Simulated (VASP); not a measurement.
A convergence study with VASP on PbO (litharge): one setting is varied, all else stays as given below, so the limit is that of these other settings. The cell's lengths are 1 % over those of the tabulated start and one atom is moved, so it is off equilibrium.

```yaml
crystal:
  lattice:
    - [4.01980, 0.00000, 0.00000]
    - [0.00000, 4.01980, 0.00000]
    - [0.00000, 0.00000, 5.07020]
  atoms:
    - { symbol: Pb, position: [0.50000, 0.00000, 0.76500] }
    - { symbol: Pb, position: [0.00000, 0.50000, 0.23500] }
    - { symbol: O, position: [0.50000, 0.50000, 0.00000] }
    - { symbol: O, position: [0.01507, 0.00000, 0.00000] }
```

All values below come from PBE GGA, VASP's PBE PAW potentials (set 64) (plane waves; VASP 6.6.1). The tightest run used: 1000 eV cut-off, 6×6×5 Γ-centred mesh, Gaussian smearing of 0.050 eV, potentials Pb_d O.

The reference is ENCUT = 1000, which took about 3 core-minutes. The timings are rough (shared machines, no repeats); factors under 2 mean little.

Task: Of the settings ENCUT = 250; ENCUT = 300; ENCUT = 350; ENCUT = 400; ENCUT = 450; ENCUT = 500; ENCUT = 550; ENCUT = 600; ENCUT = 650; ENCUT = 700; ENCUT = 750; ENCUT = 800; ENCUT = 850; ENCUT = 1000, which is the lowest that keeps the difference from the reference in the stress, largest component (GPa) within 0.5 from there on, and what does it cost?

Result: ENCUT = 500; its cost over the reference is within a factor of 2.
| setting | difference in the stress, largest component (GPa) | cost over the reference |
|---|---|---|
| ENCUT = 250 | 39.74 | about 1/6 |
| ENCUT = 300 | 18.94 | about 1/5 |
| ENCUT = 350 | 7.82 | about 1/3 |
| ENCUT = 400 | 2.56 | about 1/3 |
| ENCUT = 450 | 0.61 | about 1/2 |
| ENCUT = 500 | 0.13 | within a factor of 2 |
| ENCUT = 550 | 0.09 | within a factor of 2 |
| ENCUT = 600 | 0.13 | within a factor of 2 |
| ENCUT = 650 | 0.16 | within a factor of 2 |
| ENCUT = 700 | 0.15 | within a factor of 2 |
| ENCUT = 750 | 0.11 | within a factor of 2 |
| ENCUT = 800 | 0.06 | within a factor of 2 |
| ENCUT = 850 | 0.02 | within a factor of 2 |
| ENCUT = 1000 | 0.00 | reference |

Left out are rungs that failed or repeat a setting and relaxations that didn't move; long series are thinned to 24 rows.

The compound is PbO in the litharge structure. The cell was not relaxed at this level, it is distorted from the ideal structure.
